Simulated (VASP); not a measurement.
**CdPbO$_{3}$ in VASP 6.6.1, single-point calculation**

INCAR

```
LWAVE = .FALSE.
NBANDS = 30
NSW = 0
LASPH = .TRUE.
ISIF = 2
LCHARG = .FALSE.
ENCUT = 520
SIGMA = 0.02
PREC = Accurate
EDIFF = 1E-7
ISMEAR = -1
LREAL = .FALSE.
GGA = CA
NELM = 120
IBRION = -1
ISYM = 3
```

KPOINTS

```
KPOINTS created by Atomic Simulation Environment
0
Gamma
6 6 6
0 0 0
```

POSCAR

```
Cd Pb O
 1.0000000000000000
     4.1717965057622699    0.0000000000000000    0.0000000000000000
     0.0000000000000000    4.1717965057622699    0.0000000000000000
     0.0000000000000000    0.0000000000000000    4.1717965057622699
 Cd  Pb  O
   1   1   3
Cartesian
  0.0000000000000000 -0.0000000000000000 -0.0000000000000000
  2.0858982528811350  2.0858982528811350  2.0858982528811350
  2.0858982528811350  2.0858982528811350  0.0000000000000000
  2.0858982528811350  0.0000000000000000  2.0858982528811350
  0.0000000000000000  2.0858982528811350  2.0858982528811350
```

The recommended LDA PAW datasets give the neutral cell 44 valence electrons.

Command

```
mpirun -np 1 vasp_std
```

Predict the outcome of this run.

VASP stopped with an error.

OSZICAR

```
N       E                     dE             d eps       ncg     rms          rms(c)
DAV:   1     0.479375170138E+03    0.47938E+03   -0.22945E+04  1208   0.168E+03
DAV:   2     0.164532806705E+02   -0.46292E+03   -0.43568E+03  1326   0.454E+02
DAV:   3    -0.298769438727E+02   -0.46330E+02   -0.45124E+02  1452   0.154E+02
DAV:   4    -0.313486943662E+02   -0.14718E+01   -0.14694E+01  1284   0.288E+01
DAV:   5    -0.313906501800E+02   -0.41956E-01   -0.41949E-01  1566   0.515E+00
```

Standard output (part)

```
POSCAR found type information on POSCAR CdPbO
 POSCAR found :  3 types and       5 ions
 LDA part: xc-table for (Slater(with rela. corr.)+CA(PZ))
 , standard interpolation
 POSCAR, INCAR and KPOINTS ok, starting setup
 WAVECAR not read
 entering main loop
|                     _     ____    _    _    _____     _                     |
|                    | |   | |_) | | |  | | | |  __    | |                    |
|                    |_|   |  _ <  | |  | | | | |_ |   |_|                    |
|                     _    | |_) | | |__| | | |__| |    _                     |
|     internal error in CHECK_FULL_KPOINTS: KPOINTS_FULL not properly         |
|     initialised                                                             |
|     If you are not a developer, you should not encounter this problem.      |
|     Please submit a bug report.                                             |
```

Run time: the VASP run behind this (5 atoms in its input) lasted 12 s of wall time on one MPI rank of Intel Xeon Platinum 8488C. The host was shared with other jobs.
